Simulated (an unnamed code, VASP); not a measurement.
# Be2Ge in two plane-wave programs, part 2 of 2

One calculation is typed for both programs; each brings its own data sets. How far apart do they land? The cell is generated by rule, not measured, and may not be a known phase. The cell is taken from a series of runs on this material, whose earlier steps may have relaxed, scaled, displaced or heated it; both programs get it as it stands.

VASP 6.6.1 and the unnamed code.

So far: Set-up; VASP: relaxation of cell and atoms, PBEsol.

The structure was built from a prototype and need not be the compound's stable phase.

## 3. The unnamed code: relaxation of cell and atoms, PBEsol

Level of this step: the unnamed code beside VASP: Kohn-Sham DFT, plane waves, PBEsol (unnamed code).

The unnamed code runs on its default PAW (the set named soft_2) files.

The same cell, functional, mesh and smearing now go to the unnamed code, which takes its cutoff from its data sets.

Input file input.yaml:

```yaml
crystal:
  lattice:
    - [0.0, -2.6658020919, -2.6658020919]
    - [0.0, 2.6658020919, -2.6658020919]
    - [5.3316041838, 0.0, 0.0]
  atoms:
    - { symbol: Ge, position: [0.5295557663, 0.4835462793, 0.5] }
    - { symbol: Ge, position: [-0.0295557663, 0.0164537207, 0.0] }
    - { symbol: Be, position: [0.0324461696, 0.5180628107, 0.75] }
    - { symbol: Be, position: [0.4675538304, -0.0180628107, 0.25] }
    - { symbol: Be, position: [0.0324461696, 0.5180628107, 0.25] }
    - { symbol: Be, position: [0.4675538304, -0.0180628107, 0.75] }
kpoints:
  mp_grid: { grid: [8, 8, 6] }
hamiltonian:
  xc: pbesol
scf:
  occupations: { method: methfessel_paxton, width: 0.15 }
output:
  forces: true
  stress: true
  eigenvalues: true
relax:
  adjacent_minimum: "off"
  f_tol: 0.002
  max_steps: 120
  cell: { stress_tol: 0.03 }
```

Started as:

```sh
$ dft run input.yaml --threads 4 --pin off --max-ram 7168MiB --backend cpu --events-out ev --progress --plain --runs-dir out
```

Numbers of over 12 decimals in the logs are rounded to 6 here.

Log:

```text
Engine: dft, x86_64-unknown-linux-gnu
Pseudopotentials: kind: paw
Pseudopotential: Ge, paw, valence charge 14, recommended cutoff 420 eV (normal), Ge.paw
Pseudopotential: Be, paw, valence charge 2, recommended cutoff 420 eV (normal), Be.paw
Functional definition: PBEsol
  exchange = pbesol_x
  correlation = pbesol_c
Crystal: 6 atoms, lattice volume = 75.778 Å³
Basis set: ecut = 420 eV, 1465 PW (Γ), exchange–correlation on 54×54×72 points (8 copies of the dense FFT grid, shifted against one another)
Bands: 24, of which v1, the nominal top of the filled ones, is band 18 counted from 1 (17 counted from 0)
Symmetry: 4 space group operations
Space group: P21/m (ITA 11), of the structure as read, at distance tolerance 4.2e-5 Å
k-points: 136 of 384
Non-local potential: Ge, projectors of the file, l = 0: 2, l = 1: 2, l = 2: 3, l = 3: 1
Non-local potential: Be, projectors of the file, l = 0: 2, l = 1: 2, l = 2: 1
PAW form: soft (Blöchl's): semilocal exchange-correlation on the pseudo side does not see the compensation charge
PAW frozen core: Ge, regenerated for the run's functional, and the local potential with it (the file was generated under x = pbe(κ = 0.804, μ = 0.219515), c = pbe(β = 0.066725))
PAW frozen core: Be, regenerated for the run's functional, and the local potential with it (the file was generated under x = pbe(κ = 0.804, μ = 0.219515), c = pbe(β = 0.066725))
PAW one-centre angular grid: Ge, 590 points (default); XC on 64 Gauss nodes
PAW one-centre angular grid: Be, 110 points (default); XC on 64 Gauss nodes
Initial density: superposition of atomic densities (neutral atoms: chi_scale 0, normalization atom), corrected by the library's trained network
Initial wavefunctions: pseudopotential atomic-orbital guess
Functional: x = pbesol(κ = 0.804, μ = 0.123457), c = pbesol(β = 0.046)
SCF iter   1: F=—  HF=-8867.094777 eV  |F-HF|=—  |Δ(HF+E_count)|=         —  Δρ=2.57e-3  dr2=6.72e-3  ethr=1.77e-3  ⟨swp⟩=6.1  Hψ=15290  notcnv=0
preconditioner: auto → Kerker (q_TF=auto, 2.410 Å⁻¹)  [metal: Δε(μ)=0.032 eV  Ē_g=19.060 eV  σ=0.150 eV  W_gap=0.18  n_scr=20 (ndim 8)  ℏωp=25.6 eV  f_vac=0.001  D(μ)=0.28/eV (n_scr^D=0)]
SCF iter   2: F=—  HF=-8867.092740 eV  |F-HF|=—  |Δ(HF+E_count)|=   2.04e-3  S|Δr|=    0.00e0  Δρ=2.04e-3  dr2=3.45e-3  ethr=1.87e-5  ⟨swp⟩=1.6  Hψ=4876  notcnv=0
SCF iter   3: F=—  HF=-8867.093417 eV  |F-HF|=—  |Δ(HF+E_count)|=   6.78e-4  S|Δr|=    0.00e0  Δρ=1.29e-3  dr2=1.08e-3  ethr=9.59e-6  ⟨swp⟩=2.0  Hψ=4803  notcnv=0
SCF iter   4: F=—  HF=-8867.092669 eV  |F-HF|=—  |Δ(HF+E_count)|=   7.49e-4  S|Δr|=    0.00e0  Δρ=7.23e-4  dr2=2.95e-4  ethr=2.99e-6  ⟨swp⟩=2.0  Hψ=4462  notcnv=0
SCF iter   5: F=—  HF=-8867.092564 eV  |F-HF|=—  |Δ(HF+E_count)|=   1.05e-4  S|Δr|=    0.00e0  Δρ=1.69e-4  dr2=1.77e-5  ethr=8.18e-7  ⟨swp⟩=2.3  Hψ=5072  notcnv=0
SCF iter   6: F=—  HF=-8867.092663 eV  |F-HF|=—  |Δ(HF+E_count)|=   9.90e-5  S|Δr|=    0.00e0  Δρ=3.42e-5  dr2=4.49e-7  ethr=4.91e-8  ⟨swp⟩=3.0  Hψ=5833  notcnv=0
SCF iter   7: F=-8867.092663 eV  HF=-8867.092663 eV  |F-HF|=1.31e-7  |Δ(HF+E_count)|=   1.56e-8  S|Δr|=    0.00e0  Δρ=1.39e-5  dr2=9.03e-8  ethr=2.78e-10  ⟨swp⟩=7.1  Hψ=12637  notcnv=0
SCF 1 converged in 7 iterations: F = -8867.092663 eV  dr2 = 9.03e-8
  greatest PAW one-centre occupation: 0.998 electrons in one spin orbital (limit 2), on the Ge atom at site 1 (counted from 0), in its partial waves of l = 2
relax step   1: F+E_penalty+E_count = -8867.09266267 eV  Δ(F+E_penalty+E_count) = +0.000e0 eV  max|allowed force component| = 6.514e-2 eV/Å  Δτ_max = 0.0000 Å  P = -0.185 GPa  Ω = 75.778 Å³  (7 SCF iters, dr2 threshold 1.00e-7 eV, accepted)
[...]
relax step  10: F+E_penalty+E_count = -8867.12704771 eV  Δ(F+E_penalty+E_count) = -7.149e-4 eV  max|allowed force component| = 4.871e-3 eV/Å  Δτ_max = 0.0063 Å  P = +0.047 GPa  Ω = 74.951 Å³  energy of the carried Pulay correction = +1.099e-4 eV  (4 SCF iters, dr2 threshold 6.00e-7 eV, accepted)
[...]
relax step  11: F+E_penalty+E_count = -8867.12714455 eV  Δ(F+E_penalty+E_count) = -9.684e-5 eV  max|allowed force component| = 1.605e-3 eV/Å  Δτ_max = 0.0031 Å  P = -0.010 GPa  Ω = 74.967 Å³  energy of the carried Pulay correction = +1.078e-4 eV  (4 SCF iters, dr2 threshold 9.53e-8 eV, accepted)
[...]
relax step  12: F+E_penalty+E_count = -8867.12715277 eV  Δ(F+E_penalty+E_count) = -8.217e-6 eV  max|allowed force component| = 3.822e-4 eV/Å  Δτ_max = 0.0010 Å  P = -0.000 GPa  Ω = 74.968 Å³  energy of the carried Pulay correction = +1.076e-4 eV  (5 SCF iters, dr2 threshold 4.74e-9 eV, accepted)
[...]
relax step  13: F+E_penalty+E_count = -8867.12715863 eV  Δ(F+E_penalty+E_count) = -5.860e-6 eV  max|allowed force component| = 3.392e-4 eV/Å  Δτ_max = 0.0000 Å  P = +0.004 GPa  Ω = 74.968 Å³  stress off target by 1.54e-2 GPa  SCF on the basis re-selected at this cell (its energy is not comparable with the rows above)  (6 SCF iters)
basis re-selected at this cell: Δ(F+E_penalty+E_count) = -5.860e-6 eV, ΔP = +0.004 GPa vs the last step (what re-selecting the basis moved, of the pressure what is left beyond the Pulay correction that the steps carried, after the strain that the cell walked since its last selection, with what the two solves' SCF thresholds leave and, on support functions, any second-order correction that the steps lacked; it is no m [...]
SCF converged after 6 iterations
Stability not checked: this state was not tested for a lower state beside it, because cold or Methfessel-Paxton smearing, or corrected tetrahedra, fill the levels in a way that the test cannot read (fill_not_monotonic; see scf.lower_state_search)
Free energy (F): -8867.127159 eV
Harris-Foulkes:  -8867.127159 eV  (|F-HF|=1.82e-12)
Internal energy: -8867.127778 eV  (E = F + TS)
E sigma→0 (E₀):  -8867.127314 eV
Entropy (-TS):   0.000620 eV (0.103 meV/atom)
Fermi energy:    8.996098 eV
--- Per-component energies (eV) ---
  E_band       = -255.265422
  E_kinetic    = 304.043767
  E_local      = -5048.537615  (includes V_loc(G=0)·N_el)
  E_nonlocal   = 860.222701
  E_hartree    = 2238.966709
  E_xc         = -228.096578
  E_vxc        = -212.492255  (∫ρ·V_xc dr)
  E_paw        = -4189.100979  (= ΣΔE_a)
  E_vpaw       = -636.436049  (= ΣTr[D̂ρ^β])
  E_aug_tail   = 0.000599  (compensation charges beyond the density's cutoff)
  E_ewald      = -2806.500380
  E_core_change = 1.873998  (= ΣΔE_core)
  E_smearing   = 0.000620  (= −TS)
  E_closure    = -0.000000  (closes the sum)
  Σ components = -8867.127159   (vs F -8867.127159, Δ=0.00e0)
--- Forces (eV/Å), atoms counted from 1 ---
  atom   1  Ge     0.00000000    -0.00033919    -0.00013891
  atom   2  Ge     0.00000000     0.00033919     0.00013891
  atom   3  Be     0.00001081     0.00022963     0.00028197
  atom   4  Be     0.00001081    -0.00022963    -0.00028197
  atom   5  Be    -0.00001081     0.00022963     0.00028197
  atom   6  Be    -0.00001081    -0.00022963    -0.00028197
  max |Σ_I F_I| component: 0.00e0 eV/Å
--- Stress (GPa, compression-positive) ---
       -0.000376       0.000000       0.000000
        0.000000       0.004853       0.009219
        0.000000       0.009219       0.007306
  P = ⅓ Tr σ = 0.0039 GPa (0.039 kbar)
--- Band table (eV; the first three rows and the last of 136) ---
  k-point 0: bands = [... 14 lower, 5.0029, 7.5679, 8.9971, 9.8999, 10.0580, 10.1027, 10.2236, 10.2437, ... 2 higher]
  k-point 1: bands = [... 14 lower, 5.1571, 7.5670, 8.6808, 8.8085, 9.2671, 9.4403, 9.8882, 11.6631, ... 2 higher]
  k-point 2: bands = [... 14 lower, 5.6166, 7.0200, 7.4047, 7.9444, 8.6735, 9.5263, 9.8268, 12.5236, ... 2 higher]
  k-point 135: bands = [... 14 lower, 3.3554, 3.3554, 4.0279, 4.0279, 13.1610, 13.1610, 13.3532, 13.3532, ... 2 higher]
--- Relaxed structure (12 steps of the walk, 10 accepted, 1 SCFs on fresh bases) ---
  F+E_penalty+E_count = -8867.12715863 eV   max|allowed force component| = 3.392e-4 eV/Å   (the final SCF, on the basis selected at the relaxed cell)
  cell:  # Å, volume = 74.9684 Å³
    - [0.0, -2.751914, -2.751845]
    - [0.0, 2.668182, -2.668113]
    - [5.105154, 0.0, 0.0]
  atoms:
    - { symbol: Ge, position: [0.556123, 0.500015, 0.5] }
    - { symbol: Ge, position: [-0.056123, -1.5011473433534234e-5, 0] }
    - { symbol: Be, position: [0.061573, 0.499991, 0.749386] }
    - { symbol: Be, position: [0.438427, 9.151553390263079e-6, 0.249386] }
    - { symbol: Be, position: [0.061573, 0.499991, 0.250614] }
    - { symbol: Be, position: [0.438427, 9.151553390263079e-6, 0.750614] }
```

Run time: 56 s. Hardware: 4 threads of Intel Xeon 6975P-C (Granite Rapids), shared host.

In the SCF lines HF is the Harris–Foulkes energy and dr2 the Hartree energy of the density residual, in eV; the loop may stop once dr2 is under the threshold and the program's other checks hold. Hψ counts applications of the Hamiltonian.

## 4. Differences

Known differences besides the potentials themselves: the cutoff is 420 eV in the unnamed code and 600 eV in VASP; the unnamed code makes its cores anew for this functional, VASP keeps those of its PBE data sets; the unnamed code adds a Pulay correction to the stress that steers its cell, VASP none. Total energies have different zeros and are not compared.

Compared:

```
                                         quantity  unnamed  VASP  difference
                                      volume (Å³)   74.97  75.10     -0.17 %
edge a after relaxation, in the typed setting (Å)   3.892  3.893     -0.04 %
edge b after relaxation, in the typed setting (Å)   3.773  3.775     -0.05 %
edge c after relaxation, in the typed setting (Å)   5.105  5.109     -0.08 %
```

## 5. Results

| Property | Result |
| --- | --- |
| difference in volume (relaxation of cell and atoms, PBEsol) | -0.17 % |

What this shows: The difference in volume is -0.17 % (relaxation of cell and atoms, PBEsol), within the 1.2 % picked in this series as the mark of a large difference, as far as the stopping tolerances let one tell. Such differences can come from data sets, numerical settings and the points named under the comparisons, not from the functional's error against experiment.

[Lines on the potential files, build, host, timing and source positions are cut from VASP's logs without a mark.]

[Logs are printed without paths, hosts, clocks, repeated set-up lines and the standing remarks that a program may print on its own settings, such as how far it seeks lower states.]

[Hosts, paths, dates, database ids (printed as entryN), source tags and the programs' standing remarks are cut or masked in the printed files.]

[VASP runs that did not converge can be left out without a line of their own.]
